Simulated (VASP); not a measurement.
Method: RPBE GGA, VASP's PBE PAW potentials (set 64) (plane waves; VASP 6.6.1).

VASP input:

**KPOINTS**
```
Automatic mesh
0
Gamma
6 6 6
0 0 0
```

### POSCAR
```
Na2S
1
    0.0000000000     3.3391413405     3.3391413405
    3.3391413405     0.0000000000     3.3391413405
    3.3391413405     3.3391413405     0.0000000000
Na S
2 1
Direct
  0.2500000000   0.2500000000   0.2500000000
  0.7500000000   0.7500000000   0.7500000000
  0.0000000000   0.0000000000   0.0000000000
```

**INCAR**
```
SYSTEM = Na2S
PREC = Accurate
ENCUT = 520
EDIFF = 1E-7
NELM = 100
ALGO = Normal
LREAL = .FALSE.
LASPH = .TRUE.
ISMEAR = 0
SIGMA = 0.05
GGA = RP
LWAVE = .FALSE.
LCHARG = .FALSE.
ISIF = 2
```

POTCAR, in this order: Na_pv S (PBE.64 set). Program: vasp_std.

Output of the run:

### OUTCAR
```
 ion  position               nearest neighbor table
   1  0.250  0.250  0.250-
   2  0.750  0.750  0.750-
   3  0.000  0.000  0.000-
  LATTYP: Found a face centered cubic cell.
 ALAT       =     6.6782826810
 Subroutine PRICEL returns:
 Original cell was already a primitive cell.
 Subroutine GETGRP returns: Found 48 space group operations
The static configuration has the point symmetry O_h .
The dynamic configuration has the point symmetry O_h .
 Subroutine INISYM returns: Found 48 space group operations
 Subroutine IBZKPT returns following result:
 Found     16 irreducible k-points:

 Following reciprocal coordinates:
            Coordinates               Weight
  0.000000  0.000000  0.000000      1.000000
  0.166667  0.000000  0.000000      8.000000
  0.333333  0.000000  0.000000      8.000000
  0.500000  0.000000  0.000000      4.000000
  0.166667  0.166667  0.000000      6.000000
  0.333333  0.166667  0.000000     24.000000
  0.500000  0.166667  0.000000     24.000000
 -0.333333  0.166667  0.000000     24.000000
...
```

File OSZICAR:
```
       N       E                     dE             d eps       ncg     rms          rms(c)
DAV:   1     0.146588998961E+03    0.14659E+03   -0.10601E+04   454   0.147E+03
DAV:   2     0.283065352370E+01   -0.14376E+03   -0.14085E+03   466   0.367E+02
DAV:   3    -0.100259791049E+02   -0.12857E+02   -0.12814E+02   570   0.105E+02
DAV:   4    -0.103091361928E+02   -0.28316E+00   -0.28297E+00   544   0.161E+01
DAV:   5    -0.103142367569E+02   -0.51006E-02   -0.51002E-02   584   0.230E+00    0.415E+00
DAV:   6    -0.945326438091E+01    0.86097E+00   -0.18766E+00   494   0.604E+00    0.354E+00
DAV:   7    -0.940516549475E+01    0.48099E-01   -0.27976E-01   496   0.269E+00    0.229E+00
DAV:   8    -0.942823286717E+01   -0.23067E-01   -0.30823E-02   478   0.154E+00    0.665E-01
DAV:   9    -0.942850992632E+01   -0.27706E-03   -0.86118E-04   562   0.254E-01    0.478E-01
DAV:  10    -0.943280480297E+01   -0.42949E-02   -0.76592E-03   448   0.520E-01    0.109E-01
DAV:  11    -0.943327617935E+01   -0.47138E-03   -0.73858E-04   472   0.163E-01    0.315E-02
DAV:  12    -0.943335237893E+01   -0.76200E-04   -0.33529E-04   448   0.104E-01    0.162E-02
DAV:  13    -0.943335911862E+01   -0.67397E-05   -0.38270E-05   472   0.372E-02    0.144E-02
DAV:  14    -0.943336007761E+01   -0.95899E-06   -0.29832E-06   514   0.124E-02    0.497E-03
DAV:  15    -0.943336042841E+01   -0.35079E-06   -0.21260E-06   472   0.585E-03    0.344E-04
DAV:  16    -0.943336048986E+01   -0.61450E-07   -0.71833E-08   396   0.189E-03
   1 F= -.94333605E+01 E0= -.94333605E+01  d E =-.573400E-16
```

**OUTCAR**
```
------------------------ aborting loop because EDIFF is reached ----------------------------------------
  FORCE on cell =-STRESS in cart. coord.  units (eV):
  Direction    XX          YY          ZZ          XY          YZ          ZX
  --------------------------------------------------------------------------------------
  Total       -0.0057726     -0.0057726     -0.0057726     -0.0000000      0.0000000     -0.0000000
  in kB       -0.1242083     -0.1242083     -0.1242083     -0.0000000      0.0000000     -0.0000000
  external PRESSURE =      -0.1242083 kB  Pullay stress =       0.0000000 kB
  volume of cell :       74.46
      direct lattice vectors                 reciprocal lattice vectors
     0.000000000  3.339141340  3.339141340    -0.149739094  0.149739094  0.149739094
     3.339141340  0.000000000  3.339141340     0.149739094 -0.149739094  0.149739094
     3.339141340  3.339141340  0.000000000     0.149739094  0.149739094 -0.149739094
 POSITION                                       TOTAL-FORCE (eV/Angst)
 -----------------------------------------------------------------------------------
      1.66957      1.66957      1.66957         0.000000      0.000000      0.000000
      5.00871      5.00871      5.00871        -0.000000     -0.000000     -0.000000
      0.00000      0.00000      0.00000         0.000000     -0.000000     -0.000000
 -----------------------------------------------------------------------------------
    total drift:                                0.000000      0.000000      0.000000
  FREE ENERGIE OF THE ION-ELECTRON SYSTEM (eV)
  ---------------------------------------------------
  free  energy   TOTEN  =        -9.4333604899 eV

  energy  without entropy=       -9.4333604899  energy(sigma->0) =       -9.43336049
```
(Selected blocks of OUTCAR.)

File OUTCAR:
```
 val. band max:        0.0787132550   @ k =   0.0000   0.0000   0.0000

 cond. band min:       2.5857713566   @ k =   0.0000   0.0000   0.0000


 Fermi energy:         0.3505401341

 k-point     1 :       0.0000    0.0000    0.0000
  band No.  band energies     occupation
      1     -22.3299      2.00000
      2     -22.3299      2.00000
      3     -22.3299      2.00000
      4     -22.2873      2.00000
      5     -22.2873      2.00000
      6     -22.2873      2.00000
      7      -9.9651      2.00000
      8       0.0787      2.00000
      9       0.0787      2.00000
     10       0.0787      2.00000
     11       2.5858      0.00000
     12       7.7428      0.00000
     13       7.7428      0.00000
     14       7.7428      0.00000

 k-point     2 :       0.1667    0.0000    0.0000
  band No.  band energies     occupation
      1     -22.3280      2.00000
      2     -22.3273      2.00000
      3     -22.3272      2.00000
      4     -22.2914      2.00000
      5     -22.2903      2.00000
      6     -22.2903      2.00000
      7      -9.9160      2.00000
      8      -0.4422      2.00000
      9       0.0462      2.00000
     10       0.0462      2.00000
     11       3.2951      0.00000
     12       7.3580      0.00000
     13       7.8458      0.00000
     14       7.8458      0.00000

 k-point     3 :       0.3333    0.0000    0.0000
  band No.  band energies     occupation
      1     -22.3223      2.00000
      2     -22.3198      2.00000
      3     -22.3198      2.00000
      4     -22.3014      2.00000
      5     -22.2984      2.00000
      6     -22.2984      2.00000
      7      -9.8150      2.00000
      8      -1.1355      2.00000
      9      -0.0158      2.00000
     10      -0.0158      2.00000
     11       4.3597      0.00000
     12       6.7511      0.00000
     13       7.4512      0.00000
     14       7.4512      0.00000

 k-point     4 :       0.5000    0.0000    0.0000
  band No.  band energies     occupation
...
```

The compound is Na2S in the antifluorite structure. It was relaxed first, which changed the volume by +6 %.
